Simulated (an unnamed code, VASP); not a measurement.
## Ti2Re (Ti-Re-Ti stack, (111) layers) in two plane-wave programs

Wanted: the spread between two codes on one cell, functional and k mesh. The cell is taken from a series of runs on this material, whose earlier steps may have relaxed, scaled, displaced or heated it; both programs get it as it stands.

Method: plane waves, with VASP 6.6.1 beside it; PBEsol, in the unnamed code.

### 1. Starting point

The cell holds 3 atoms: 2 Ti and 1 Re. Cell: a = 2.723 Å, b = 2.723 Å, c = 32.781 Å, α = 90.0°, β = 90.0°, γ = 120.0°. It derives from Ti2Re. Vacuum lies along c.

Structure file:

```cif
data_structure
_symmetry_space_group_name_H-M 'P 1'
_symmetry_Int_Tables_number 1
_cell_length_a 2.7228
_cell_length_b 2.7228
_cell_length_c 32.7809
_cell_angle_alpha 90.000
_cell_angle_beta 90.000
_cell_angle_gamma 120.000
_cell_volume 210.46
loop_
_atom_site_label
_atom_site_type_symbol
_atom_site_fract_x
_atom_site_fract_y
_atom_site_fract_z
_atom_site_occupancy
Ti1 Ti 0.00000 0.00000 0.16521 1
Ti2 Ti 0.66667 0.33333 0.30734 1
Re3 Re 0.33333 0.66667 0.23627 1
```

### 2. VASP: zone-centre phonons, PBEsol

Second derivatives magnify differences that forces hide, and they need a tight electronic threshold.

Lines of VASP's logs that name or quote its potential files are left out.

Input file INCAR:

```
SYSTEM = Ti2Re
PREC = Accurate
ENCUT = 600
EDIFF = 1E-08
NELM = 120
ISMEAR = 1
SIGMA = 0.2
LREAL = .FALSE.
ALGO = Normal
GGA = PS
NBANDS = 21
LASPH = .TRUE.
LORBIT = 11
LWAVE = .FALSE.
LCHARG = .FALSE.
ISIF = 2
IBRION = 8
GGA_COMPAT = .FALSE.
NELMDL = -8
KPAR = 2
```

Input file POSCAR:

```
Ti2Re
1.0
    2.7227676915     -0.0000028584      0.0000000000
   -1.3613813703      2.3579874186      0.0000000000
    0.0000000000      0.0000000000     32.7808944788
Ti Re
2 1
Direct
    1.0000000000      0.0000000000      0.1652070000
    0.6666666666      0.3333333334      0.3073380676
    0.3333333333      0.6666666667      0.2362725338
```

Input file KPOINTS:

```
Automatic mesh
0
Gamma
6 6 1
0 0 0
```

Potentials, in the order of the species: Ti_sv and Re (PBE family, release 64).

Started as:

```bash
$ mpirun -np 2 vasp_std
```

Numbers of over 12 decimals in the logs are rounded to 6 here.

The log of the run:

```text
[banner, memory and clock lines left out]
running    2 mpi-ranks, on    1 nodes
 distrk:  each k-point on    1 cores,    2 groups
 distr:  one band on    1 cores,    1 groups

 POSCAR found type information on POSCAR TiRe
 POSCAR found :  2 types and       3 ions
|                                                                             |
|               ----> ADVICE to this user running VASP <----                  |
|                                                                             |
|     You enforced a specific xc type in the INCAR file but a different       |
|     [... a line on the potential file left out ...]
|     I HOPE YOU KNOW WHAT YOU ARE DOING!                                     |
|                                                                             |

 LDA part: xc-table for (Slater+PW92), standard interpolation
 POSCAR, INCAR and KPOINTS ok, starting setup
 FFT: planning ... GRIDC
 FFT: planning ... GRID_SOFT
 FFT: planning ... GRID
 WAVECAR not read
 entering main loop
       N       E                     dE             d eps       ncg     rms          rms(c)
DAV:   1     0.284141806118E+03    0.28414E+03   -0.16604E+04   494   0.142E+03
DAV:   2     0.385216760802E+01   -0.28029E+03   -0.27177E+03   479   0.441E+02
DAV:   3    -0.234266243106E+02   -0.27279E+02   -0.25512E+02   554   0.124E+02
DAV:   4    -0.304184686297E+02   -0.69918E+01   -0.68560E+01   534   0.427E+01
DAV:   5    -0.311285889264E+02   -0.71012E+00   -0.70787E+00   397   0.154E+01
DAV:   6    -0.313083568906E+02   -0.17977E+00   -0.17975E+00   482   0.900E+00
DAV:   7    -0.313123394441E+02   -0.39826E-02   -0.39864E-02   418   0.130E+00
DAV:   8    -0.313127772562E+02   -0.43781E-03   -0.43822E-03   479   0.794E-01    0.317E+01
DAV:   9    -0.331825230465E+02   -0.18697E+01   -0.39612E+01   460   0.540E+01    0.187E+01
DAV:  10    -0.460316543368E+02   -0.12849E+02   -0.10766E+02   476   0.132E+02    0.205E+01
DAV:  11    -0.291630481479E+02    0.16869E+02   -0.47491E+01   511   0.683E+01    0.597E+00
DAV:  12    -0.280610165257E+02    0.11020E+01   -0.39003E+00   556   0.165E+01    0.291E+00
DAV:  13    -0.280459201581E+02    0.15096E-01   -0.17098E-01   472   0.304E+00    0.263E+00
DAV:  14    -0.280154580135E+02    0.30462E-01   -0.12850E-02   488   0.115E+00    0.210E+00
[...]
DAV:  30    -0.279431886753E+02   -0.18596E-05   -0.61577E-08   257   0.184E-03    0.267E-04
DAV:  31    -0.279431893231E+02   -0.64776E-06   -0.25151E-08   237   0.135E-03    0.530E-04
DAV:  32    -0.279431897649E+02   -0.44176E-06   -0.17215E-08   233   0.166E-03    0.352E-04
DAV:  33    -0.279431899811E+02   -0.21622E-06   -0.75436E-09   218   0.755E-04    0.167E-04
DAV:  34    -0.279431901492E+02   -0.16813E-06   -0.73014E-09   203   0.824E-04    0.541E-05
DAV:  35    -0.279431901895E+02   -0.40254E-07   -0.50941E-09   172   0.601E-04    0.561E-05
DAV:  36    -0.279431902232E+02   -0.33720E-07   -0.56812E-09   223   0.583E-04    0.356E-05
DAV:  37    -0.279431902289E+02   -0.57330E-08   -0.48332E-09   162   0.416E-04
   1 F= -.27943190E+02 E0= -.27935411E+02  d E =-.233385E-01
 Linear response reoptimize wavefunctions to high precision
DAV:   1    -0.279431902304E+02   -0.14538E-08   -0.46457E-09   192   0.414E-04
DAV:   2    -0.279431902304E+02   -0.61846E-10   -0.45953E-09   182   0.317E-04
DAV:   3    -0.279431902304E+02   -0.21828E-10   -0.45349E-09   182   0.322E-04
 Linear response DOF=           4
 Linear response progress:
  Degree of freedom:   1/  4
       N       E                     dE             d eps       ncg     rms          rms(c)
RMM:   1    -0.450876013288E+00   -0.45088E+00    0.43384E+01   873   0.148E+02
RMM:   2    -0.431332086265E+00    0.19544E-01   -0.69337E-01  1783   0.781E+00    0.304E-01
RMM:   3    -0.428988424025E+00    0.23437E-02   -0.47512E-02  1966   0.230E+00    0.129E-01
RMM:   4    -0.429124953028E+00   -0.13653E-03   -0.75281E-03  2170   0.699E-01    0.531E-02
RMM:   5    -0.430347508844E+00   -0.12226E-02   -0.25306E-03  2242   0.390E-01    0.226E-01
RMM:   6    -0.429773375396E+00    0.57413E-03   -0.12857E-03  2153   0.268E-01    0.262E-02
RMM:   7    -0.430005841854E+00   -0.23247E-03   -0.71932E-04  2142   0.196E-01    0.256E-02
RMM:   8    -0.430584935137E+00   -0.57909E-03   -0.47099E-04  2186   0.152E-01    0.520E-03
RMM:   9    -0.430831199271E+00   -0.24626E-03   -0.34533E-04  2323   0.111E-01    0.475E-03
RMM:  10    -0.430937977668E+00   -0.10678E-03   -0.22966E-04  2270   0.875E-02    0.359E-03
RMM:  11    -0.431072577180E+00   -0.13460E-03   -0.15911E-04  2302   0.732E-02    0.165E-03
RMM:  12    -0.431168092666E+00   -0.95515E-04   -0.12106E-04  2318   0.593E-02    0.936E-04
RMM:  13    -0.431208514353E+00   -0.40422E-04   -0.88764E-05  2297   0.498E-02    0.767E-04
RMM:  14    -0.431242865654E+00   -0.34351E-04   -0.68936E-05  2304   0.419E-02    0.617E-04
[...]
RMM:  20    -0.431349122584E+00   -0.54340E-05   -0.22224E-05  2336   0.179E-02    0.555E-04
RMM:  21    -0.431347020645E+00    0.21019E-05   -0.16603E-05  2335   0.159E-02    0.885E-04
RMM:  22    -0.431348970111E+00   -0.19495E-05   -0.15423E-05  2292   0.141E-02    0.108E-03
RMM:  23    -0.431350735657E+00   -0.17655E-05   -0.11809E-05  2328   0.125E-02    0.122E-03
RMM:  24    -0.431355846272E+00   -0.51106E-05   -0.12124E-05  2324   0.113E-02    0.125E-03
RMM:  25    -0.431355981966E+00   -0.13569E-06   -0.90221E-06  2330   0.101E-02    0.140E-03
RMM:  26    -0.431357598380E+00   -0.16164E-05   -0.89246E-06  2323   0.908E-03    0.149E-03
RMM:  27    -0.431365539332E+00   -0.79410E-05   -0.62919E-06  2327   0.830E-03    0.137E-03
 first order change of Fermi-energy  -0.12901E-03
 force on displaced ion       1 direction 1 :   1.206  -0.005   0.002
 Linear response progress:
  Degree of freedom:   2/  4
       N       E                     dE             d eps       ncg     rms          rms(c)
RMM:   1    -0.961701347541E+00   -0.96170E+00    0.20724E+01   333   0.142E+02
RMM:   2    -0.922256722062E+00    0.39445E-01   -0.85005E-01   635   0.826E+00    0.372E-01
RMM:   3    -0.941486414905E+00   -0.19230E-01   -0.50088E-02   600   0.261E+00    0.115E+00
RMM:   4    -0.935084508308E+00    0.64019E-02   -0.15591E-02   604   0.127E+00    0.711E-01
RMM:   5    -0.931322307416E+00    0.37622E-02   -0.77807E-03   561   0.869E-01    0.456E-01
RMM:   6    -0.931456767604E+00   -0.13446E-03   -0.41277E-03   650   0.603E-01    0.170E-01
RMM:   7    -0.931154367812E+00    0.30240E-03   -0.27964E-03   649   0.426E-01    0.233E-02
RMM:   8    -0.931585290383E+00   -0.43092E-03   -0.18241E-03   769   0.280E-01    0.231E-02
RMM:   9    -0.931955379407E+00   -0.37009E-03   -0.12575E-03   783   0.206E-01    0.165E-02
RMM:  10    -0.932254663711E+00   -0.29928E-03   -0.95236E-04   759   0.170E-01    0.166E-02
RMM:  11    -0.932752728692E+00   -0.49806E-03   -0.72280E-04   760   0.156E-01    0.878E-03
RMM:  12    -0.933012656143E+00   -0.25993E-03   -0.57381E-04   742   0.128E-01    0.259E-03
RMM:  13    -0.933055148370E+00   -0.42492E-04   -0.45460E-04   777   0.109E-01    0.235E-03
RMM:  14    -0.933147557358E+00   -0.92409E-04   -0.37389E-04   774   0.956E-02    0.300E-03
RMM:  15    -0.933199482887E+00   -0.51926E-04   -0.29599E-04   787   0.835E-02    0.463E-03
RMM:  16    -0.933225885578E+00   -0.26403E-04   -0.24826E-04   747   0.749E-02    0.663E-03
RMM:  17    -0.933228543224E+00   -0.26576E-05   -0.20149E-04   760   0.672E-02    0.907E-03
RMM:  18    -0.933252853946E+00   -0.24311E-04   -0.16866E-04   788   0.596E-02    0.104E-02
RMM:  19    -0.933293200275E+00   -0.40346E-04   -0.13901E-04   732   0.536E-02    0.108E-02
RMM:  20    -0.933328998982E+00   -0.35799E-04   -0.11664E-04   756   0.482E-02    0.111E-02
RMM:  21    -0.933400462600E+00   -0.71464E-04   -0.95059E-05   810   0.449E-02    0.990E-03
 first order change of Fermi-energy   0.52895E+00
 force on displaced ion       1 direction 3 :  -0.000  -0.000  -8.151
 Linear response progress:
  Degree of freedom:   3/  4
       N       E                     dE             d eps       ncg     rms          rms(c)
RMM:   1    -0.808310161075E-01   -0.80831E-01   -0.55451E+00   608   0.117E+02
RMM:   2    -0.143766338357E+00   -0.62935E-01   -0.78349E-02  1297   0.131E+00    0.133E-01
RMM:   3    -0.143001675044E+00    0.76466E-03   -0.50024E-03  1362   0.315E-01    0.911E-02
RMM:   4    -0.142266226156E+00    0.73545E-03   -0.17757E-03  1320   0.217E-01    0.120E-02
RMM:   5    -0.142331135511E+00   -0.64909E-04   -0.55404E-04  1380   0.938E-02    0.261E-02
RMM:   6    -0.142335256060E+00   -0.41205E-05   -0.26075E-04  1342   0.676E-02    0.971E-03
RMM:   7    -0.142345427947E+00   -0.10172E-04   -0.17250E-04  1434   0.427E-02    0.727E-03
RMM:   8    -0.142343509479E+00    0.19185E-05   -0.96625E-05  1393   0.355E-02    0.375E-03
RMM:   9    -0.142343244504E+00    0.26498E-06   -0.68841E-05  1421   0.278E-02    0.738E-04
RMM:  10    -0.142346018961E+00   -0.27745E-05   -0.45692E-05  1418   0.210E-02    0.866E-04
RMM:  11    -0.142348564894E+00   -0.25459E-05   -0.33236E-05  1447   0.172E-02    0.719E-04
RMM:  12    -0.142350126043E+00   -0.15611E-05   -0.23538E-05  1446   0.143E-02    0.104E-03
RMM:  13    -0.142351276129E+00   -0.11501E-05   -0.16776E-05  1432   0.119E-02    0.111E-03
RMM:  14    -0.142352008702E+00   -0.73257E-06   -0.13668E-05  1458   0.103E-02    0.142E-03
RMM:  15    -0.142351829823E+00    0.17888E-06   -0.88736E-06  1432   0.892E-03    0.136E-03
RMM:  16    -0.142352157613E+00   -0.32779E-06   -0.96998E-06  1517   0.746E-03    0.148E-03
RMM:  17    -0.142352617771E+00   -0.46016E-06   -0.23553E-06  1485   0.643E-03    0.157E-03
 first order change of Fermi-energy   0.26239E-03
 force on displaced ion       3 direction 1 :   1.784  -0.000   0.000
 Linear response progress:
  Degree of freedom:   4/  4
       N       E                     dE             d eps       ncg     rms          rms(c)
RMM:   1    -0.161161926866E+00   -0.16116E+00   -0.79852E+00   358   0.158E+02
RMM:   2    -0.224525200620E+00   -0.63363E-01   -0.72007E-02   691   0.162E+00    0.277E-01
RMM:   3    -0.339204769506E+00   -0.11468E+00   -0.80444E-02   738   0.131E+00    0.294E+00
RMM:   4    -0.224525792546E+00    0.11468E+00   -0.11757E-02   698   0.105E+00    0.132E-01
RMM:   5    -0.224475952271E+00    0.49840E-04   -0.30134E-03   747   0.278E-01    0.607E-02
RMM:   6    -0.224696982249E+00   -0.22103E-03   -0.12005E-03   764   0.175E-01    0.891E-02
RMM:   7    -0.224741669450E+00   -0.44687E-04   -0.57026E-04   732   0.142E-01    0.639E-02
RMM:   8    -0.224743050351E+00   -0.13809E-05   -0.38940E-04   802   0.778E-02    0.306E-02
RMM:   9    -0.224721233980E+00    0.21816E-04   -0.20647E-04   789   0.641E-02    0.191E-02
RMM:  10    -0.224720604234E+00    0.62975E-06   -0.14042E-04   808   0.409E-02    0.694E-03
RMM:  11    -0.224719768051E+00    0.83618E-06   -0.79557E-05   799   0.327E-02    0.416E-03
RMM:  12    -0.224720513160E+00   -0.74511E-06   -0.62948E-05   794   0.263E-02    0.371E-03
RMM:  13    -0.224725666937E+00   -0.51538E-05   -0.45788E-05   808   0.219E-02    0.176E-03
RMM:  14    -0.224725295387E+00    0.37155E-06   -0.40951E-05   793   0.194E-02    0.722E-04
RMM:  15    -0.224727562703E+00   -0.22673E-05   -0.24857E-05   805   0.153E-02    0.114E-03
RMM:  16    -0.224727725744E+00   -0.16304E-06   -0.17831E-05   800   0.129E-02    0.908E-04
RMM:  17    -0.224728112530E+00   -0.38679E-06   -0.12140E-05   804   0.110E-02    0.920E-04
RMM:  18    -0.224728525938E+00   -0.41341E-06   -0.10915E-05   798   0.933E-03    0.104E-03
 first order change of Fermi-energy   0.13346E-02
 force on displaced ion       3 direction 3 :   0.000  -0.000 -13.431
 Linear response finished
```

Hardware: 2 MPI ranks of AMD EPYC 9R45 (Zen 5), shared host.

From OUTCAR (step 2):

```text
ion  position               nearest neighbor table
   1  0.000  0.000  0.165-   3 2.81   3 2.81   3 2.81
   2  0.667  0.333  0.307-   3 2.81   3 2.81   3 2.81
   3  0.333  0.667  0.236-   1 2.81   2 2.81   1 2.81   2 2.81   1 2.81   2 2.81

  LATTYP: Found a hexagonal cell.
 ALAT       =     2.7227676915
 C/A-ratio  =    12.0395487948

 Subroutine GETGRP returns: Found 12 space group operations
 (whereof  6 operations were pure point group operations)

The static configuration has the point symmetry C_3v.
 The point group associated with its full space group is D_3d.

 Found      7 irreducible k-points:

   k-points           NKPTS =      7   k-points in BZ     NKDIM =      7   number of bands    NBANDS=     21

   dimension x,y,z NGX =    24 NGY =   24 NGZ =  270
   dimension x,y,z NGXF=    48 NGYF=   48 NGZF=  540

   ENCUT  =  600.0 eV  44.10 Ry    6.64 a.u.   5.44  5.44 65.47*2*pi/ulx,y,z

   NELECT =      31.0000    total number of electrons

 k-points in reciprocal lattice and weights: Automatic mesh
   0.00000000  0.00000000  0.00000000       0.028
   0.16666667 -0.00000000  0.00000000       0.167
   0.33333333 -0.00000000  0.00000000       0.167
   0.50000000  0.00000000  0.00000000       0.083
   0.16666667  0.16666667  0.00000000       0.167
   0.33333333  0.16666667  0.00000000       0.333
   0.33333333  0.33333333  0.00000000       0.056

 average (electrostatic) potential at core
       1 -81.7281       2 -81.7281       3 -48.1464

  Total       -0.5699123     -0.5699123      0.2758547     -0.0000000     -0.0000000     -0.0000000
  in kB       -4.3385642     -4.3385642      2.0999957     -0.0000000     -0.0000000     -0.0000000
  external PRESSURE =      -2.1923776 kB  Pullay stress =       0.0000000 kB

  energy-cutoff  :      600.00
  volume of cell :      210.46
      direct lattice vectors                 reciprocal lattice vectors
     2.722767692 -0.000002858  0.000000000     0.367273568  0.212044980  0.000000000
    -1.361381370  2.357987419  0.000000000     0.000000445  0.424090730  0.000000000
     0.000000000  0.000000000 32.780894479     0.000000000  0.000000000  0.030505574

 POSITION                                       TOTAL-FORCE (eV/Angst)
 -----------------------------------------------------------------------------------
      0.00000      0.00000      5.41563        -0.000000     -0.000000     -0.062934
      1.36138      0.78599     10.07482         0.000000      0.000000      0.062934
      0.00000      1.57199      7.74522        -0.000000      0.000000     -0.000000
 -----------------------------------------------------------------------------------
    total drift:                                0.000001     -0.000000      0.000079

 Eigenvectors and eigenvalues of the dynamical matrix
 ----------------------------------------------------

   1 f  =    7.576434 THz    47.604139 2PiTHz  252.722634 cm-1    31.333599 meV
             X         Y         Z           dx          dy          dz
      0.000000  0.000000  5.415633    -0.000000   -0.000000    0.588257
      1.361385  0.785994 10.074817    -0.000000   -0.000000    0.588257
      0.000002  1.571991  7.745225    -0.000000   -0.000000   -0.554894

   2 f  =    6.595835 THz    41.442855 2PiTHz  220.013383 cm-1    27.278171 meV
             X         Y         Z           dx          dy          dz
      0.000000  0.000000  5.415633    -0.000000   -0.000000   -0.707107
      1.361385  0.785994 10.074817     0.000000   -0.000000    0.707107
      0.000002  1.571991  7.745225    -0.000000    0.000000   -0.000000

   3 f  =    0.052860 THz     0.332131 2PiTHz    1.763228 cm-1     0.218612 meV
             X         Y         Z           dx          dy          dz
      0.000000  0.000000  5.415633    -0.423091   -0.025865    0.000000
      1.361385  0.785994 10.074817    -0.423091   -0.025865    0.000000
      0.000002  1.571991  7.745225    -0.798915   -0.048840    0.000000

   4 f  =    0.052860 THz     0.332131 2PiTHz    1.763228 cm-1     0.218612 meV
             X         Y         Z           dx          dy          dz
      0.000000  0.000000  5.415633     0.025865   -0.423091    0.000000
      1.361385  0.785994 10.074817     0.025865   -0.423091    0.000000
      0.000002  1.571991  7.745225     0.048840   -0.798915    0.000000

   5 f/i=    0.256872 THz     1.613973 2PiTHz    8.568321 cm-1     1.062336 meV
             X         Y         Z           dx          dy          dz
      0.000000  0.000000  5.415633    -0.000000   -0.000000   -0.392369
      1.361385  0.785994 10.074817    -0.000000   -0.000000   -0.392369
      0.000002  1.571991  7.745225    -0.000000   -0.000000   -0.831921

   6 f/i=    2.553647 THz    16.045034 2PiTHz   85.180480 cm-1    10.561029 meV
             X         Y         Z           dx          dy          dz
      0.000000  0.000000  5.415633     0.019842   -0.565625    0.000000
      1.361385  0.785994 10.074817     0.019842   -0.565625    0.000000
      0.000002  1.571991  7.745225    -0.021016    0.599089    0.000000

   7 f/i=    2.553647 THz    16.045034 2PiTHz   85.180480 cm-1    10.561029 meV
             X         Y         Z           dx          dy          dz
      0.000000  0.000000  5.415633     0.565625    0.019842    0.000000
      1.361385  0.785994 10.074817     0.565625    0.019842   -0.000000
      0.000002  1.571991  7.745225    -0.599089   -0.021016   -0.000000

   8 f/i=    2.853090 THz    17.926496 2PiTHz   95.168855 cm-1    11.799429 meV
             X         Y         Z           dx          dy          dz
      0.000000  0.000000  5.415633     0.024795   -0.706672    0.000000
      1.361385  0.785994 10.074817    -0.024795    0.706672   -0.000000
      0.000002  1.571991  7.745225    -0.000000   -0.000000   -0.000000

   9 f/i=    2.853090 THz    17.926496 2PiTHz   95.168855 cm-1    11.799429 meV
             X         Y         Z           dx          dy          dz
      0.000000  0.000000  5.415633     0.706672    0.024795   -0.000000
      1.361385  0.785994 10.074817    -0.706672   -0.024795    0.000000
      0.000002  1.571991  7.745225    -0.000000   -0.000000   -0.000000

 ELASTIC MODULI CONTR FROM IONIC RELAXATION (kBar)
 Direction    XX          YY          ZZ          XY          YZ          ZX
 --------------------------------------------------------------------------------
 XX        -105.7673   -105.7673   -166.6885     -0.0000     -0.0000      0.0000
 YY        -105.7673   -105.7673   -166.6885     -0.0000     -0.0000      0.0000
 ZZ        -166.6885   -166.6885   -262.6999     -0.0000     -0.0000      0.0000
 XY          -0.0000     -0.0000     -0.0000     -0.0000      0.0000     -0.0000
 YZ           0.0000     -0.0000     -0.0000      0.0000      0.0000     -0.0000
 ZX           0.0000      0.0000      0.0000     -0.0000     -0.0000      0.0000
 --------------------------------------------------------------------------------
```

The data set Re keeps the semicore shell frozen, which is cheaper and a little less accurate.

[end of part 1 of 2]

[Lines on the potential files, build, host, timing and source positions are cut from VASP's logs without a mark.]

[Logs are printed without paths, hosts, clocks, repeated set-up lines and the standing remarks that a program may print on its own settings, such as how far it seeks lower states.]

[Hosts, paths, dates, database ids (printed as entryN), source tags and the programs' standing remarks are cut or masked in the printed files.]

[VASP runs that did not converge can be left out without a line of their own.]
